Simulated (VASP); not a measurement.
# Li3Cu (Im-3m) in VASP: further runs

The runs below take Li3Cu through single point, relaxation of cell and atoms, with PBE.

Everything below comes from runs of VASP 6.6.1. Logs are shortened: lines on timing, memory, paths and dates and some standing lists are left out, and cuts for length are marked.

### 1 The cell of the first run

The structure is cubic, space group Im-3m (No. 229). Conventional cell: a = 5.038 Å, b = 5.038 Å, c = 5.038 Å, α = 90.00°, β = 90.00°, γ = 90.00°. Li (site symmetry 4/mmm) is surrounded by 4 Li at 2.52 Å and 2 Cu at 2.52 Å. Cu (site symmetry m-3m) has 6 Li at 2.52 Å as nearest neighbours.

The cell was built by a generator and needn't be a form met in nature.

### 2 Single point, PBE (random cell by space group and Wyckoff sites (Im-3m, No. 229))

INCAR reads:

```
PREC = Accurate ; ENCUT = 520
EDIFF = 1E-6 ; ISMEAR = 0
SIGMA = 0.1 ; LREAL = F
LASPH = T ; NELM = 100
ALGO = Normal ; ISIF = 2
LWAVE = F ; LCHARG = T
GGA = PE ; LELF = T
LVHAR = T ; NBANDS = 18
```

KPOINTS reads:

```
regular mesh
0
Gamma
  6 6 6
```

POSCAR reads:

```
Li3Cu
1.0
   -2.5189948545      2.5189948545      2.5189948545
    2.5189948545     -2.5189948545      2.5189948545
    2.5189948545      2.5189948545     -2.5189948545
Li Cu
3 1
Direct
    0.0000000000      0.5000000000      0.5000000000
    0.5000000000      0.0000000000      0.5000000000
    0.5000000000      0.5000000000      0.0000000000
    0.0000000000      0.0000000000      0.0000000000
```

Potentials or basis: VASP PAW PBE potentials, release 64 (Li_sv, Cu).

Launch:

```sh
$ cat potpaw_PBE.64/Li_sv/POTCAR potpaw_PBE.64/Cu/POTCAR > POTCAR
$ mpirun -np 1 vasp_std > vasp.out
```

OUTCAR:

```text
PREC = Accurate
   ENCUT = 520
   EDIFF = 1E-6
   ISMEAR = 0
   LREAL = F
   LASPH = T
   NELM = 100
   ISIF = 2
   GGA = PE

 ion  position               nearest neighbor table
   1  0.000  0.500  0.500-   2 2.52   3 2.52   4 2.52   4 2.52   3 2.52   2 2.52
   2  0.500  0.000  0.500-   1 2.52   3 2.52   4 2.52   3 2.52   4 2.52   1 2.52
   3  0.500  0.500  0.000-   1 2.52   2 2.52   4 2.52   2 2.52   1 2.52   4 2.52
   4  0.000  0.000  0.000-   1 2.52   2 2.52   3 2.52   1 2.52   2 2.52   3 2.52

  LATTYP: Found a body centered cubic cell.
 ALAT       =     5.0379897090

  Lattice vectors:

 A1 = (  -2.5189948545,   2.5189948545,   2.5189948545)
 A2 = (   2.5189948545,  -2.5189948545,   2.5189948545)
 A3 = (   2.5189948545,   2.5189948545,  -2.5189948545)

Analysis of symmetry for initial positions (statically):
=====================================================================
 Subroutine PRICEL returns:
 Original cell was already a primitive cell.

 Routine SETGRP: Setting up the symmetry group for a
 body centered cubic supercell.

 Subroutine GETGRP returns: Found 48 space group operations
 (whereof 48 operations were pure point group operations)
 out of a pool of 48 trial point group operations.

The static configuration has the point symmetry O_h .

Analysis of symmetry for dynamics (positions and initial velocities):
=====================================================================
 Subroutine PRICEL returns:
 Original cell was already a primitive cell.

 Routine SETGRP: Setting up the symmetry group for a
 body centered cubic supercell.

 Subroutine GETGRP returns: Found 48 space group operations
 (whereof 48 operations were pure point group operations)
 out of a pool of 48 trial point group operations.

The dynamic configuration has the point symmetry O_h .

 Subroutine INISYM returns: Found 48 space group operations
 (whereof 48 operations are pure point group operations),
 and found     1 'primitive' translations

----------------------------------------------------------------------------------------

                                     Primitive cell

  volume of cell :      63.9355

  direct lattice vectors                    reciprocal lattice vectors
    -2.518994854  2.518994854  2.518994854     0.000000000  0.198491870  0.198491870
     2.518994854 -2.518994854  2.518994854     0.198491870  0.000000000  0.198491870
     2.518994854  2.518994854 -2.518994854     0.198491870  0.198491870  0.000000000

  length of vectors
     4.363027072  4.363027072  4.363027072     0.280709895  0.280709895  0.280709895

  position of ions in fractional coordinates (direct lattice)
     0.000000000  0.500000000  0.500000000
     0.500000000  0.000000000  0.500000000
     0.500000000  0.500000000  0.000000000
     0.000000000  0.000000000  0.000000000

  ion indices of the primitive-cell ions
   primitive index   ion index
                 1           1
                 2           2
                 3           3
                 4           4

----------------------------------------------------------------------------------------

 KPOINTS: regular mesh

Automatic generation of k-mesh.
 Grid dimensions read from file:
 generate k-points for:    6    6    6

 Generating k-lattice:

  Cartesian coordinates                     Fractional coordinates (reciprocal lattice)
     0.000000000  0.033081978  0.033081978     0.166666667  0.000000000  0.000000000
     0.033081978  0.000000000  0.033081978     0.000000000  0.166666667  0.000000000
     0.033081978  0.033081978  0.000000000     0.000000000  0.000000000  0.166666667

  Length of vectors
     0.046784983  0.046784983  0.046784983

  Shift w.r.t. Gamma in fractional coordinates (k-lattice)
     0.000000000  0.000000000  0.000000000

 Subroutine IBZKPT returns following result:
 ===========================================

 Found     16 irreducible k-points:

 Following reciprocal coordinates:
            Coordinates               Weight
  0.000000  0.000000  0.000000      1.000000
  0.166667  0.000000  0.000000     12.000000
  0.333333  0.000000  0.000000     12.000000
  0.500000  0.000000  0.000000      6.000000
  0.166667  0.166667  0.000000     24.000000
  0.333333  0.166667 -0.000000     48.000000
[... 8 lines left out ...]
  0.500000  0.500000  0.333333     12.000000
  0.500000  0.500000  0.500000      1.000000
   k-points           NKPTS =     16   k-points in BZ     NKDIM =     16   number of bands    NBANDS=     18
   number of dos      NEDOS =    301   number of ions     NIONS =      4
   total plane-waves  NPLWV =  32768
   dimension x,y,z NGX =    32 NGY =   32 NGZ =   32
   dimension x,y,z NGXF=    64 NGYF=   64 NGZF=   64
   ions per type =               3   1
   NGX,Y,Z   is equivalent  to a cutoff of  12.19, 12.19, 12.19 a.u.
   NGXF,Y,Z  is equivalent  to a cutoff of  24.39, 24.39, 24.39 a.u.
 SYSTEM =  unknown system
   PREC   = accura    normal or accurate (medium, high low for compatibility)
   ISTART =      0    job   : 0-new  1-cont  2-samecut
   ICHARG =      2    charge: 1-file 2-atom 10-const
   ISPIN  =      1    spin polarized calculation?
   LNONCOLLINEAR =      F non collinear calculations
   LSORBIT =      F    spin-orbit coupling
   LASPH  =      T    aspherical Exc in radial PAW
   ENCUT  =  520.0 eV  38.22 Ry    6.18 a.u.   8.11  8.11  8.11*2*pi/ulx,y,z
   NELM   =    100;   NELMIN=  2; NELMDL= -5     # of ELM steps
   EDIFF  = 0.1E-05   stopping-criterion for ELM
   LREAL  =      F    real-space projection
   EDIFFG = 0.1E-04   stopping-criterion for IOM
   NSW    =      0    number of steps for IOM
   IBRION =     -1    ionic relax: 0-MD 1-quasi-New 2-CG
   NFREE  =      0    steps in history (QN), initial steepest desc. (CG)
   ISIF   =      2    stress and relaxation
   ISYM   =      2    0-nonsym 1-usesym 2-fastsym
   POTIM  = 0.5000    time-step for ionic-motion
   TEBEG  =    0.0;   TEEND  =   0.0 temperature during run
   PSTRESS=    0.0 pullay stress
   NELECT =      20.0000    total number of electrons
   NUPDOWN=      -1.0000    fix difference up-down
   EMIN   =  10.00;   EMAX   =-10.00  energy-range for DOS
   EFERMI =   0.00;   METHOD = LEGACY
   ISMEAR =     0;   SIGMA  =   0.10  broadening in eV -4-tet -1-fermi 0-gaus
   EFERMI_NEDOS =   21; number of points for ismear=-14 and -15
   IALGO  =     38    algorithm
   IMIX   =      4    mixing-type and parameters
     AMIX     =   0.40;   BMIX     =  1.00
     AMIX_MAG =   1.60;   BMIX_MAG =  1.00
  volume/ion in A,a.u.               =      15.98       107.86
  Fermi-wavevector in a.u.,A,eV,Ry     =   1.111316  2.100083 16.803510  1.235023
  Thomas-Fermi vector in A             =   2.247878
   LORBIT       =      0    0 simple, 1 ext, 2 COOP (PROOUT), +10 PAW based schemes
   GGA     = PE    functional components
   LHFCALC =     F    Hartree Fock is set to
   AEXX    =    0.0000 exact exchange contribution
   IVDW    =     0    specifies the selected vdW correction
   LEPSILON=     F    determine dielectric tensor
   LRPA    =     F    only Hartree local field effects (RPA)
 non-spin polarized calculation
 Gauss-broadening in eV      SIGMA  =   0.10
  energy-cutoff  :      520.00
  volume of cell :       63.94
 maximum number of plane-waves:      1746
   NGX = 17   NGY = 17   NGZ = 17

 number of electron      19.9999955 magnetization

 Free energy of the ion-electron system (eV)
  ---------------------------------------------------
  ext. energy  EPLUGINS =         0.00000000
  ---------------------------------------------------
  free energy    TOTEN  =        -8.78050513 eV

  energy without entropy =       -8.77308192  energy(sigma->0) =       -8.77679353

 E-fermi :   2.0157     XC(G=0):  -8.4635

 val. band max:        1.9774899864   @ k =  -0.3333   0.3333   0.1667
 cond. band min:       2.2724855364   @ k =   0.3333   0.1667   0.1667
 fundamental gap:      0.2949955501
 Fermi energy:         2.0156953789

 k-point     1 :       0.0000    0.0000    0.0000
  band No.  band energies     occupation
      1     -44.3470      2.00000
      2     -44.2762      2.00000
      3     -44.2762      2.00000
      4      -2.7937      2.00000
      5      -0.3683      2.00000
      6      -0.3683      2.00000
[... 10 lines left out ...]
     17       9.3282      0.00000
     18       9.3282      0.00000

 k-point     2 :       0.1667    0.0000    0.0000
  band No.  band energies     occupation
      1     -44.3426      2.00000
      2     -44.2802      2.00000
      3     -44.2764      2.00000
      4      -2.5510      2.00000
      5      -0.4023      2.00000
      6      -0.3906      2.00000
[... 10 lines left out ...]
     17      10.4418      0.00000
     18      10.5616      0.00000

 k-point     3 :       0.3333    0.0000    0.0000
  band No.  band energies     occupation
      1     -44.3313      2.00000
      2     -44.2909      2.00000
      3     -44.2768      2.00000
      4      -1.8743      2.00000
      5      -0.4710      2.00000
      6      -0.4264      2.00000
[... 10 lines left out ...]
     17      11.3915      0.00000
     18      12.6875      0.00000

 k-point     4 :       0.5000    0.0000    0.0000
  band No.  band energies     occupation
      1     -44.3221      2.00000
      2     -44.2998      2.00000
      3     -44.2771      2.00000
      4      -1.3090      2.00000
      5      -0.5056      2.00000
      6      -0.4233      2.00000
[... 207 lines left out ...]
      4      -0.8709      2.00000
      5      -0.4474      2.00000
      6      -0.4382      2.00000
[... 10 lines left out ...]
     17      10.7712      0.00000
     18      11.6768      0.00000

 k-point    15 :       0.5000    0.5000    0.3333
  band No.  band energies     occupation
      1     -44.3214      2.00000
      2     -44.3173      2.00000
      3     -44.2602      2.00000
      4      -0.4928      2.00000
      5      -0.4828      2.00000
      6      -0.3945      2.00000
[... 10 lines left out ...]
     17      10.6077      0.00000
     18      13.5912      0.00000

 k-point    16 :       0.5000    0.5000    0.5000
  band No.  band energies     occupation
      1     -44.3210      2.00000
      2     -44.3210      2.00000
      3     -44.2564      2.00000
      4      -0.4912      2.00000
      5      -0.4912      2.00000
      6      -0.2245      2.00000
[... 10 lines left out ...]
     17      10.2344      0.00000
     18      14.4286      0.00000

------------------------ aborting loop because EDIFF is reached ----------------------------------------

  FORCE on cell =-STRESS in cart. coord.  units (eV):
  Direction    XX          YY          ZZ          XY          YZ          ZX
  --------------------------------------------------------------------------------------
  -------------------------------------------------------------------------------------
  Total        0.0011462      0.0011462      0.0011462      0.0000000      0.0000000     -0.0000000
  in kB        0.0287219      0.0287219      0.0287219      0.0000000      0.0000000     -0.0000000
  external PRESSURE =       0.0287219 kB  Pullay stress =       0.0000000 kB

 VOLUME and BASIS-vectors are now :
 -----------------------------------------------------------------------------
  energy-cutoff  :      520.00
  volume of cell :       63.94
      direct lattice vectors                 reciprocal lattice vectors
    -2.518994854  2.518994854  2.518994854     0.000000000  0.198491870  0.198491870
     2.518994854 -2.518994854  2.518994854     0.198491870  0.000000000  0.198491870
     2.518994854  2.518994854 -2.518994854     0.198491870  0.198491870  0.000000000

 POSITION                                       TOTAL-FORCE (eV/Angst)
 -----------------------------------------------------------------------------------
      2.51899      0.00000      0.00000        -0.000000     -0.000000      0.000000
      0.00000      2.51899      0.00000        -0.000000      0.000000     -0.000000
      0.00000      0.00000      2.51899         0.000000     -0.000000      0.000000
      0.00000      0.00000      0.00000         0.000000     -0.000000     -0.000000
 -----------------------------------------------------------------------------------
    total drift:                               -0.000000      0.000000      0.000000

  FREE ENERGIE OF THE ION-ELECTRON SYSTEM (eV)
  ---------------------------------------------------
  free  energy   TOTEN  =        -8.7805051324 eV

  energy  without entropy=       -8.7730819188  energy(sigma->0) =       -8.77679353
```

It took 8.1 s on 1 thread of Intel Xeon 6975P-C (Granite Rapids), shared host; peak memory 0.17 GiB.

Results:

```yaml
Free_energy: -8.7805 eV
Band_gap_on_the_k_mesh: none (metal or under the smearing width)
```

Caveat: the cutoff is under 1.25 times the usual one of these potentials, so pressure, stress and relaxed cells hold a basis-set (Pulay) error.

(Part 1 of 2 ends here.)
